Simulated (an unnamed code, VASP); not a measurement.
# Cross-check of GaSb between VASP and the unnamed code, part 2 of 3

One calculation is typed for both programs; each brings its own data sets. How far apart do they land? The cell is taken from a series of runs on this material, whose earlier steps may have relaxed, scaled, displaced or heated it; both programs get it as it stands.

VASP 6.6.1 and the unnamed code.

So far: Starting point; VASP: zone-centre phonons, LDA, pair 1.

### Step 3. The unnamed code: zone-centre phonons, LDA, pair 1

Level of this step: the unnamed code beside VASP: Kohn-Sham DFT, plane waves, LDA (unnamed code).

The unnamed code runs on its PAW soft_1 files.

The same cell, functional (in two slightly different forms) and mesh now go to the unnamed code, which takes its cutoff from its data sets.

The input, input.yaml:

```yaml
crystal:
  lattice:
    - [4.1832327007, 0.0, 0.0]
    - [-2.0916163503, 3.6967201926, 0.0]
    - [0.0, 0.0, 25.2]
  atoms:
    - { symbol: Ga, position: [0.3345253275, 0.6690506549, 0.4102856969] }
    - { symbol: Sb, position: [0.6654746725, 0.3309493451, 0.3833650968] }
  periodic: [true, true, false]
kpoints:
  mp_grid: { grid: [9, 9, 1] }
hamiltonian:
  xc: lda
  pseudopotentials: { kind: paw, paw: { folder: soft_1 }, xc_functional: pbe }
scf:
  occupations: { method: fixed }
output:
  eigenvalues: true
phonons:
  method: dfpt
```

Started as:

```bash
$ dft run input.yaml --threads 4 --pin off --max-ram 16384MiB --backend cpu --events-out ev --progress --plain --runs-dir out
```

Numbers of over 12 decimals in the logs are rounded to 6 here.

The program printed:

```text
zone centre: on kpoints.mp_grid the ground state, and the responses unless they are solved on pairs of k-points, stand on 25 of the mesh's 81 k-points, reduced under 2 symmetry operations, with k and −k counted as one. Each operation leaves every solved displacement unchanged or reverses it
Engine: dft, aarch64-unknown-linux-gnu
Pseudopotentials: kind: paw
Pseudopotential: Ga, paw, valence charge 13, recommended cutoff 420 eV (normal), soft_1/Ga.paw
Pseudopotential: Sb, paw, valence charge 15, recommended cutoff 420 eV (normal), soft_1/Sb.paw
Functional definition: SPW92
  exchange = slater_x
  correlation = pw_c
Crystal: 2 atoms, lattice volume = 389.699 Å³
Basis set: ecut = 420 eV, 7551 PW (Γ), exchange–correlation on 60×60×360 points (8 copies of the dense FFT grid, shifted against one another)
Bands: 18, of which v1, the nominal top of the filled ones, is band 14 counted from 1 (13 counted from 0)
Symmetry: 2 space group operations
k-points: 25 of 81 (time reversal used)
Non-local potential: Ga, projectors of the file, l = 0: 2, l = 1: 2, l = 2: 3, l = 3: 1
Non-local potential: Sb, projectors of the file, l = 0: 2, l = 1: 2, l = 2: 2, l = 3: 1
PAW form: soft (Blöchl's): semilocal exchange-correlation on the pseudo side does not see the compensation charge
PAW frozen core: Ga, regenerated for the run's functional, and the local potential with it (the file was generated under x = pbe(κ = 0.804, μ = 0.219515), c = pbe(β = 0.066725))
PAW frozen core: Sb, regenerated for the run's functional, and the local potential with it (the file was generated under x = pbe(κ = 0.804, μ = 0.219515), c = pbe(β = 0.066725))
PAW one-centre angular grid: Ga, 590 points (default); XC on 64 Gauss nodes
PAW one-centre angular grid: Sb, 590 points (default); XC on 64 Gauss nodes
Initial density: superposition of atomic densities (neutral atoms: chi_scale 0, normalization atom)
Initial wavefunctions: pseudopotential atomic-orbital guess
Functional: x = slater, c = lda
iter 1 solved again at ethr=2.41e-3 eV; its pass at ethr=3.10e-3 eV (dr2=6.74e-1 eV) is discarded
SCF iter   1: F=—  HF=-10042.285708 eV  |F-HF|=—  |Δ(HF+E_count)|=         —  Δρ=1.08e-2  dr2=6.73e-1  ethr=2.41e-3  ⟨swp⟩=1.3  Hψ=2968  notcnv=0  defer=45
preconditioner: auto → Resta (q_TF=auto, 1.759 Å⁻¹)  ε∞=1.3  [insulator: Δε(μ)=1.159 eV  Ē_g=13.992 eV  n_scr=32 (ndim 8)  ℏωp=8.0 eV  f_vac=0.783  ε∞_Penn≈1.3  vacuum switching on, ρ_ref=1.4e-2 e/Å³]
SCF iter   2: F=—  HF=-10042.118574 eV  |F-HF|=—  |Δ(HF+E_count)|=   1.67e-1  Δρ=5.40e-3  dr2=2.16e-1  ethr=2.40e-3  ⟨swp⟩=4.1  Hψ=856  notcnv=0  defer=50
SCF iter   3: F=—  HF=-10042.115333 eV  |F-HF|=—  |Δ(HF+E_count)|=   3.24e-3  Δρ=3.35e-3  dr2=2.34e-1  ethr=7.70e-4  ⟨swp⟩=5.0  Hψ=1165  notcnv=0  defer=50
SCF iter   4: F=—  HF=-10042.073592 eV  |F-HF|=—  |Δ(HF+E_count)|=   4.17e-2  Δρ=8.12e-4  dr2=1.66e-3  ethr=7.70e-4  ⟨swp⟩=3.3  Hψ=738  notcnv=0  defer=50
SCF iter   5: F=—  HF=-10042.074058 eV  |F-HF|=—  |Δ(HF+E_count)|=   4.66e-4  Δρ=5.19e-4  dr2=4.13e-4  ethr=5.95e-6  ⟨swp⟩=3.1  Hψ=1091  notcnv=0  defer=50
SCF iter   6: F=—  HF=-10042.073989 eV  |F-HF|=—  |Δ(HF+E_count)|=   6.84e-5  Δρ=1.35e-4  dr2=3.28e-5  ethr=1.48e-6  ⟨swp⟩=2.0  Hψ=732  notcnv=0  defer=50
SCF iter   7: F=—  HF=-10042.073985 eV  |F-HF|=—  |Δ(HF+E_count)|=   4.53e-6  Δρ=1.97e-5  dr2=1.81e-6  ethr=1.17e-7  ⟨swp⟩=3.2  Hψ=998  notcnv=0  defer=49
SCF iter   8: F=—  HF=-10042.073935 eV  |F-HF|=—  |Δ(HF+E_count)|=   4.95e-5  Δρ=4.90e-6  dr2=6.25e-8  ethr=6.45e-9  ⟨swp⟩=2.2  Hψ=841  notcnv=0  defer=49
SCF iter   9: F=—  HF=-10042.073935 eV  |F-HF|=—  |Δ(HF+E_count)|=   7.61e-9  Δρ=8.41e-7  dr2=2.85e-9  ethr=2.23e-10  ⟨swp⟩=3.0  Hψ=943  notcnv=0  defer=49
SCF iter  10: F=—  HF=-10042.073935 eV  |F-HF|=—  |Δ(HF+E_count)|=   1.44e-9  Δρ=2.59e-7  dr2=2.45e-10  ethr=1.02e-11  ⟨swp⟩=3.0  Hψ=876  notcnv=0  defer=49
SCF iter  11: F=-10042.073935 eV  HF=-10042.073935 eV  |F-HF|=0.00e0  |Δ(HF+E_count)|=  5.13e-10  Δρ=5.75e-8  dr2=1.73e-11  ethr=1.00e-12  ⟨swp⟩=20.5  Hψ=4324  notcnv=0
SCF 1 converged in 11 iterations: F = -10042.073935 eV  dr2 = 1.73e-11
  greatest PAW one-centre occupation: 0.996 electrons in one spin orbital (limit 2), on the Sb atom at site 1 (counted from 0), in its partial waves of l = 2
DFPT response loops at Γ: preconditioner auto → none (the input reference at scf.mixing.eps_inf says where Resta's filter doesn't serve); β = 0.50; Broyden in place of MSR1
SCF converged after 11 iterations
Free energy (F): -10042.073935 eV
Harris-Foulkes:  -10042.073935 eV  (|F-HF|=0.00e0)
Internal energy: -10042.073935 eV  (E = F + TS)
E sigma→0 (E₀):  -10042.073935 eV
Fermi energy:    -4.951007 eV
--- Per-component energies (eV) ---
  E_band       = -602.237378
  E_kinetic    = 276.634982
  E_local      = -28847.546870  (includes V_loc(G=0)·N_el)
  E_nonlocal   = 301.344489
  E_hartree    = 14289.971471
  E_xc         = -160.753236
  E_vxc        = -146.487625  (∫ρ·V_xc dr)
  E_paw        = -6308.796186  (= ΣΔE_a)
  E_vpaw       = -766.125159  (= ΣTr[D̂ρ^β])
  E_aug_tail   = -0.000086  (compensation charges beyond the density's cutoff)
  E_ewald      = 10404.784209
  E_core_change = 2.287292  (= ΣΔE_core)
  E_smearing   = -0.000000  (= −TS)
  E_closure    = -0.000000  (closes the sum)
  Σ components = -10042.073935   (vs F -10042.073935, Δ=0.00e0)
--- Band table (eV; the first three rows and the last of 25) ---
  k-point 0: bands = [... 10 lower, -15.4808, -7.7454, -5.1352, -4.9510, -3.8799, -2.1665 (-2.1665°), -0.7482, -0.6841]
  k-point 1: bands = [... 10 lower, -15.3629, -7.8192, -6.2442, -5.2009, -2.8363, -2.0753 (-2.0753°), -0.8578, -0.2233]
  k-point 2: bands = [... 10 lower, -15.0190, -8.6856, -6.7270, -5.7008, -2.6313, -2.0280, -0.2977, 0.2612]
  k-point 24: bands = [... 10 lower, -14.1464, -10.3373, -7.4095, -5.9565, -3.0394, -0.6866, -0.2115, 0.4534]
  ° read free of the cell's end (the report's vacuum.weakly_bound_levels)
--- Phonons (Γ-DFPT): 6 representative perturbations + reference, on 25 of 81 k-points (Σ response iterations 21) ---
  k mesh reduced under 2 symmetry operations, with k and −k counted as one. Each operation leaves every solved displacement unchanged or reverses it
  ASR residual: 8.569e-5 → 0.000e0 eV/Å²; symmetrization residual: 1.667e-5 eV/Å²
  ASR residual per site (eV/Å²): 3.89e-5 8.57e-5
  Γ frequencies (cm⁻¹): 0.00 0.00 0.00 130.98 250.97 251.87
  non-analytic LO–TO correction: not included (Born effective charges unavailable; polar crystals: no LO–TO splitting at Γ)
```

The job ended after 35 s (4 threads of Arm Neoverse V1, shared host; peak memory 1 GiB).

### Step 4. Side by side

Known differences besides the potentials themselves: fixed occupations in the unnamed code, narrow Gaussian smearing in VASP; the unnamed code cuts the interaction across the vacuum, VASP repeats the sheet without a dipole correction; the data sets hold 28 valence electrons in the unnamed code (on its PAW soft_1 files) and 18 in VASP; the cutoff is 420 eV in the unnamed code and 500 eV in VASP; VASP's log shows a relativistic correction to its local exchange, the unnamed code's none. Total energies have different zeros and are not compared.

Both answers:

| quantity | unnamed code | VASP | difference |
| --- | --- | --- | --- |
| optical mode 1 (cm⁻¹) | 131.0 | 130.3 | +0.54 % |
| optical mode 2 (cm⁻¹) | 251.0 | 253.0 | -0.79 % |
| optical mode 3 (cm⁻¹) | 251.9 | 253.5 | -0.64 % |

Modes are paired by rising frequency, not by their patterns, so a pair may set unlike modes beside each other; they are those without the splitting of longitudinal modes. Where the cell holds vacuum, a pressure given here is an average over it and none of the material.

### Step 5. VASP: zone-centre phonons, LDA, pair 2

Second derivatives magnify differences that forces hide, and they need a tight electronic threshold.

The input, INCAR:

```
SYSTEM = GaSb
PREC = Accurate
ENCUT = 500
EDIFF = 1E-08
NELM = 120
ISMEAR = 0
SIGMA = 0.01
LREAL = .FALSE.
ALGO = Normal
GGA = PW92
NBANDS = 15
LORBIT = 11
LWAVE = .FALSE.
LCHARG = .FALSE.
ISIF = 2
IBRION = 8
LASPH = .TRUE.
GGA_COMPAT = .FALSE.
EFERMI = MIDGAP
NELMDL = -8
KPAR = 2
```

The input, POSCAR:

```
GaSb
1.0
    4.2686047967      0.0000000000      0.0000000000
   -2.1343023983      3.6227857888      0.0000000000
    0.0000000000      0.0000000000     25.2000000000
Ga Sb
1 1
Direct
    0.3320941960      0.6641883920      0.4102854513
    0.6679058040      0.3358116080      0.3833653424
```

The input, KPOINTS:

```
Automatic mesh
0
Gamma
9 9 1
0 0 0
```

PAW data sets: Ga_d and Sb (LDA family, release 64).

Started as:

```bash
$ mpirun -np 2 vasp_std
```

The program printed:

```text
[banner, memory and clock lines left out]
running    2 mpi-ranks, on    1 nodes
[...]
[... a notice as in an earlier step ...]

 LDA part: xc-table for (Slater(with rela. corr.)+PW92), standard interpolation
 POSCAR, INCAR and KPOINTS ok, starting setup
[...]
entering main loop
       N       E                     dE             d eps       ncg     rms          rms(c)
DAV:   1     0.703570644301E+02    0.70357E+02   -0.67971E+03   942   0.815E+02
DAV:   2    -0.199461753899E+01   -0.72352E+02   -0.69534E+02   912   0.166E+02
DAV:   3    -0.763900545809E+01   -0.56444E+01   -0.56217E+01   988   0.499E+01
DAV:   4    -0.782754998067E+01   -0.18854E+00   -0.18845E+00  1005   0.107E+01
[...]
DAV:  26    -0.761013217986E+01   -0.42735E-07    0.30826E-11   662   0.669E-05    0.796E-06
DAV:  27    -0.761013220402E+01   -0.24160E-07    0.17306E-10   676   0.479E-05    0.342E-06
DAV:  28    -0.761013220549E+01   -0.14734E-08    0.48414E-10   872   0.216E-05
   1 F= -.76101322E+01 E0= -.76101322E+01  d E =0.000000E+00
[...]
RMM:  10    -0.262635120060E-01    0.39518E-07   -0.16506E-08  1542   0.225E-04    0.133E-05
RMM:  11    -0.262635379790E-01   -0.25973E-07   -0.45458E-09  1620   0.103E-04    0.110E-05
RMM:  12    -0.262635349681E-01    0.30109E-08   -0.31404E-09  1603   0.466E-05    0.274E-06
 first order change of Fermi-energy   0.14331E+01
 force on displaced ion       2 direction 2 :  -0.000 -10.516   0.072
 Linear response progress:
  Degree of freedom:   6/  6
       N       E                     dE             d eps       ncg     rms          rms(c)
RMM:   1    -0.445262151336E-01   -0.44526E-01    0.25765E-02  1422   0.127E+00
RMM:   2    -0.444995884837E-01    0.26627E-04   -0.26994E-03  1435   0.301E-01    0.484E-02
RMM:   3    -0.444661399660E-01    0.33449E-04   -0.19509E-04  1576   0.924E-02    0.229E-02
RMM:   4    -0.444285481275E-01    0.37592E-04   -0.35516E-05  1552   0.384E-02    0.835E-03
[...]
RMM:  15    -0.444068565964E-01    0.17137E-07   -0.26979E-09  1440   0.892E-05    0.101E-05
RMM:  16    -0.444068875922E-01   -0.30996E-07   -0.97881E-10  1440   0.586E-05    0.485E-06
RMM:  17    -0.444068860134E-01    0.15788E-08   -0.29856E-10  1490   0.256E-05    0.346E-06
 first order change of Fermi-energy  -0.14594E+01
 force on displaced ion       2 direction 3 :   0.000   0.076  -2.731
 Linear response finished
```

From OUTCAR (step 5):

```text
  Total        0.4136420      0.9496417      0.0074919      0.0000000     -0.0004260     -0.0000000
  in kB        1.7006154      3.9042823      0.0308014      0.0000000     -0.0017515     -0.0000000
  external PRESSURE =       1.8785664 kB  Pullay stress =       0.0000000 kB

 POSITION                                       TOTAL-FORCE (eV/Angst)
 -----------------------------------------------------------------------------------
      0.00000      2.40621     10.33919        -0.000000     -0.000442      0.016261
      2.13430      1.21657      9.66081         0.000000      0.000442     -0.016261
 -----------------------------------------------------------------------------------
    total drift:                                0.000001     -0.000395     -0.000610

[... 1 part as in an earlier step ...]

[... 1 further part left out ...]
```

### Step 6. The unnamed code: zone-centre phonons, LDA, pair 2

The same cell, functional (in two slightly different forms) and mesh now go to the unnamed code, which takes its cutoff from its data sets.

The cell is taken from a series of runs on this material, whose earlier steps may have relaxed, scaled, displaced or heated it; both programs get it as it stands.

input.yaml, the sections that differ from step 3:

```yaml
crystal:
  lattice:
    - [4.2686047967, 0.0, 0.0]
    - [-2.1343023983, 3.6227857888, 0.0]
    - [0.0, 0.0, 25.2]
  atoms:
    - { symbol: Ga, position: [0.332094196, 0.664188392, 0.4102854513] }
    - { symbol: Sb, position: [0.667905804, 0.335811608, 0.3833653424] }
  periodic: [true, true, false]
# kpoints, hamiltonian, scf, output, phonons: as in step 3
```

Started as:

```bash
$ dft run input.yaml --threads 4 --pin off --max-ram 16384MiB --backend cpu --events-out ev --progress --plain --runs-dir out
```

The program printed:

```text
[...]
Crystal: 2 atoms, lattice volume = 389.699 Å³
Basis set: ecut = 420 eV, 7535 PW (Γ), exchange–correlation on 60×60×360 points (8 copies of the dense FFT grid, shifted against one another)
Bands: 18, of which v1, the nominal top of the filled ones, is band 14 counted from 1 (13 counted from 0)
Symmetry: 2 space group operations
k-points: 25 of 81 (time reversal used)
[...]
k-point 2: bands = [... 10 lower, -14.9962, -8.5738, -6.6877, -5.9179, -2.8488, -2.0304, -0.2001, 0.2859]
  k-point 24: bands = [... 10 lower, -14.1980, -10.3419, -7.3645, -5.9898, -3.0383, -0.4257 (-0.4257°), -0.0634, 0.4991]
  ° read free of the cell's end (the report's vacuum.weakly_bound_levels)
[...]
ASR residual: 1.190e-4 → 0.000e0 eV/Å²; symmetrization residual: 2.201e-5 eV/Å²
  ASR residual per site (eV/Å²): 9.50e-5 1.19e-4
  Γ frequencies (cm⁻¹): 0.00 0.00 0.00 130.98 250.84 251.99
[...]
[key lines of the parts left out:]
SCF converged after 11 iterations
Free energy (F): -10042.074012 eV
Fermi energy:    -4.956253 eV
```

The job ended after 32 s (4 threads of Arm Neoverse V1, shared host; peak memory 1 GiB).

### Step 7. Differences

What differs besides the data sets and the points named for the pairs above, as far as they apply: the data sets hold 28 valence electrons in the unnamed code (on its PAW soft_1 files) and 18 in VASP. Total energies have different zeros and are not compared.

The two programs side by side:

| quantity | unnamed code | VASP | difference |
| --- | --- | --- | --- |
| optical mode 1 (cm⁻¹) | 131.0 | 130.5 | +0.40 % |
| optical mode 2 (cm⁻¹) | 250.8 | 253.0 | -0.87 % |
| optical mode 3 (cm⁻¹) | 252.0 | 253.8 | -0.70 % |

Modes are paired by rising frequency, not by their patterns, so a pair may set unlike modes beside each other; they are those without the splitting of longitudinal modes. Where the cell holds vacuum, a pressure given here is an average over it and none of the material.

[end of part 2 of 3]

[Lines on the potential files, build, host, timing and source positions are cut from VASP's logs without a mark.]

[Logs are printed without paths, hosts, clocks, repeated set-up lines and the standing remarks that a program may print on its own settings, such as how far it seeks lower states.]

[Hosts, paths, dates, database ids (printed as entryN), source tags and the programs' standing remarks are cut or masked in the printed files.]

[VASP runs that did not converge can be left out without a line of their own.]
